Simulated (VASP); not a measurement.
All values below come from r2SCAN meta-GGA, VASP's PBE PAW potentials (set 64) (plane waves; VASP 6.6.1).

Input for VASP

**INCAR**
```
SYSTEM = Ge(111) slab
PREC = Normal
ENCUT = 400
EDIFF = 1E-6
NELM = 100
ALGO = Normal
LREAL = .FALSE.
LASPH = .TRUE.
ISMEAR = 1
SIGMA = 0.1
METAGGA = R2SCAN
LMIXTAU = .TRUE.
LMAXMIX = 4
LWAVE = .FALSE.
LCHARG = .FALSE.
NELMIN = 4
LDIPOL = .TRUE.
IDIPOL = 3
DIPOL = 0.5 0.5 0.5
LVHAR = .TRUE.
LORBIT = 11
```

File KPOINTS:
```
K-points
0
G
  8 8 1
```

File POSCAR:
```
Ge(111) slab
1
    4.0081220997     0.0000000000     0.0000000000
   -2.0040610499     3.4711354639     0.0000000000
    0.0000000000     0.0000000000    24.8452687356
Ge
6
Direct
  0.6666670000   0.3333330000   0.3825285480
  0.0000000000   1.0000000000   0.3520379676
  0.3333330000   0.6666670000   0.5162587061
  0.6666670000   0.3333330000   0.4837412939
  1.0000000000   0.0000000000   0.6479620324
  0.3333330000   0.6666670000   0.6174714520
```

POTCAR, in this order: Ge_d (PBE.64 set). Program: vasp_std. Read from the step before: WAVECAR.

Output of the run:

### OSZICAR
```
       N       E                     dE             d eps       ncg     rms          rms(c)
DAV:   1    -0.811002509438E+02   -0.81100E+02   -0.19575E-05   768   0.489E-02    0.182E-03
DAV:   2    -0.811002491989E+02    0.17450E-05   -0.33194E-06   700   0.456E-02    0.542E-04
DAV:   3    -0.811002513014E+02   -0.21025E-05   -0.28751E-06   680   0.155E-02    0.432E-04
DAV:   4    -0.811002500136E+02    0.12878E-05   -0.16544E-06   666   0.161E-02    0.354E-04
DAV:   5    -0.811002504159E+02   -0.40232E-06   -0.61173E-07   656   0.813E-03
   1 F= -.81100250E+02 E0= -.81100940E+02  d E =0.206783E-02
```

**OUTCAR**
```
------------------------ aborting loop because EDIFF is reached ----------------------------------------
  FORCE on cell =-STRESS in cart. coord.  units (eV):
  Direction    XX          YY          ZZ          XY          YZ          ZX
  --------------------------------------------------------------------------------------
  Total       -0.1390390     -0.1390390      0.7035366      0.0000000      0.0000000      0.0000000
  in kB       -0.6444527     -0.6444527      3.2609269      0.0000000      0.0000000      0.0000000
  external PRESSURE =       0.6573405 kB  Pullay stress =       0.0000000 kB
  volume of cell :      345.67
      direct lattice vectors                 reciprocal lattice vectors
     4.008122100  0.000000000  0.000000000     0.249493397  0.144045084  0.000000000
    -2.004061050  3.471135464  0.000000000     0.000000000  0.288090168  0.000000000
     0.000000000  0.000000000 24.845268736     0.000000000  0.000000000  0.040249112
 POSITION                                       TOTAL-FORCE (eV/Angst)
 -----------------------------------------------------------------------------------
      2.00406      1.15704      9.50402        -0.000000     -0.000000     -0.077986
      0.00000      0.00000      8.74648        -0.000000      0.000000     -0.082788
     -0.00000      2.31409     12.82659        -0.000000      0.000000     -0.158739
      2.00406      1.15704     12.01868         0.000000     -0.000000      0.158739
      0.00000      0.00000     16.09879         0.000000     -0.000000      0.082788
     -0.00000      2.31409     15.34124         0.000000      0.000000      0.077986
 -----------------------------------------------------------------------------------
    total drift:                                0.000000      0.000000      0.000000
  FREE ENERGIE OF THE ION-ELECTRON SYSTEM (eV)
  ---------------------------------------------------
  free  energy   TOTEN  =       -81.1002504159 eV

  energy  without entropy=      -81.1023182461  energy(sigma->0) =      -81.10093969

 total charge

# of ion       s       p       d       tot
------------------------------------------
    1        1.122   1.251  10.023  12.397
    2        1.160   1.165  10.003  12.328
    3        1.132   1.236  10.019  12.387
    4        1.132   1.236  10.019  12.387
    5        1.160   1.165  10.003  12.328
    6        1.122   1.251  10.023  12.397
--------------------------------------------------
tot          6.828   7.305  60.091  74.224
```
(Selected blocks of OUTCAR.)

This is a static run: its electronic loop converged, but the atoms were held fixed and forces of up to 0.16 eV/Å remain, so the slab is not fully relaxed.

The cell is a thin slab with vacuum, built from Ge (diamond): (111) face, unreconstructed (1×1) and run without spin polarisation. The real surface reconstructs.
